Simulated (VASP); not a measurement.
BaMg₂P₂ (space group P-3m1): the band gap from VASP (plane waves, PAW) at several levels of theory. Gaps are without spin-orbit coupling. Each level names its cell: its own relaxed one, PBE's, or the starting one. A gap is the smallest over the k-mesh and a band path; hybrids may have named points in place of the path, and GW has the mesh alone.

```json
[
 {"level": "PBEsol (own cell)", "band gap (eV)": "1.04"},
 {"level": "r2SCAN (own cell)", "band gap (eV)": "1.42"},
 {"level": "HSE06 (PBE cell)", "band gap (eV)": "1.77"}
]
```

The cell of the PBEsol (own cell) run:

Space group P-3m1 (No. 164); a = b = 4.352 Å, c = 7.523 Å, α = β = 90.00°, γ = 120.00°

```
atom  site  symmetry       x       y       z
----  ----  --------  ------  ------  ------
Ba      1a      -3m.  0.0000  0.0000  0.0000
Mg      2d       3m.  0.6667  0.3333  0.3766
P       2d       3m.  0.3333  0.6667  0.2746
```

Only levels that ran to the end are used. Left out are those held back, those with too coarse a band path, GW runs whose mesh misses a band edge, hybrids' fits of cells that aren't cubic and levels without matching references; a question may draw on a part of the rest.

The structure comes from a computed database's BaMg2P2 entry (P-3m1); how it stands against other phases isn't given here.
